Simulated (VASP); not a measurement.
An input for the unnamed code (written as the equivalent of a VASP run, and not itself run):

Unnamed-code input:
```yaml
crystal:
  lattice:
    - [4.8314000, 0.0000000, 0.0000000]
    - [-2.4157000, 4.1841150, 0.0000000]
    - [0.0000000, 0.0000000, 8.1588700]
  atoms:
    - { symbol: Ba, position: [0.0000000, 0.0000000, 0.0000000] }
    - { symbol: Cd, position: [0.6666670, 0.3333330, 0.6328400] }
    - { symbol: Cd, position: [0.3333330, 0.6666670, 0.3671600] }
    - { symbol: Sb, position: [0.6666670, 0.3333330, 0.2653900] }
    - { symbol: Sb, position: [0.3333330, 0.6666670, 0.7346100] }
kpoints:
  mp_grid: { grid: [7, 7, 4] }
hamiltonian:
  xc: pbe
  pseudopotentials: { kind: paw }
scf:
  occupations: { method: methfessel_paxton, width: 0.1 }
  max_iter: 100
output: { forces: true, stress: true, eigenvalues: true }
```

Problem. Translate this input to VASP (INCAR, KPOINTS, POSCAR, choice of POTCAR).

Solution. One answer among several that fit: 
### KPOINTS
```
Automatic mesh
0
Gamma
7 7 4
0 0 0
```

**INCAR**
```
ALGO = Damped
PREC = Accurate
LCHARG = .FALSE.
ISMEAR = 1   # Methfessel-Paxton
ISIF = 2
LMAXMIX = 4
LASPH = .TRUE.   # aspherical one-centre terms
GGA = PE   # PBE
SIGMA = 0.1   # width (eV)
EDIFF = 1E-6   # SCF stop (eV)
SYSTEM = Ba(CdSb)2
LREAL = .FALSE.   # projection in real space or not
LWAVE = .FALSE.
ENCUT = 400
NELM = 100   # most electronic steps
```

POSCAR:
```
Ba(CdSb)2
1.0
  4.8314000000   0.0000000000   0.0000000000
 -2.4157000000   4.1841150000   0.0000000000
  0.0000000000   0.0000000000   8.1588700000
Ba Cd Sb
1 2 2
Cart
  0.0000000000   0.0000000000   0.0000000000
  2.4157024157   1.3947036053   5.1632592908
 -0.0000024157   2.7894113947   2.9956107092
  2.4157024157   1.3947036053   2.1652825093
 -0.0000024157   2.7894113947   5.9935874907
```

POTCAR, in this order: Ba_sv Cd Sb (PBE.64 set). Program: vasp_std.

What does not carry over: each code has its own PAW files, so the cut-off isn't converted (ENCUT is set for VASP's; basis.ecutwfc is left out, and the unnamed code then takes the one that its files recommend); the unnamed code stops its SCF on the density residual and VASP on the energy change (EDIFF).

The structure comes from a computed database's BaCd2Sb2 entry (P-3m1); how it stands against other phases isn't given here. The cell was not relaxed at this level. The run is one of a series of settings (ALGO = Damped against the base run), some of them coarse on purpose.
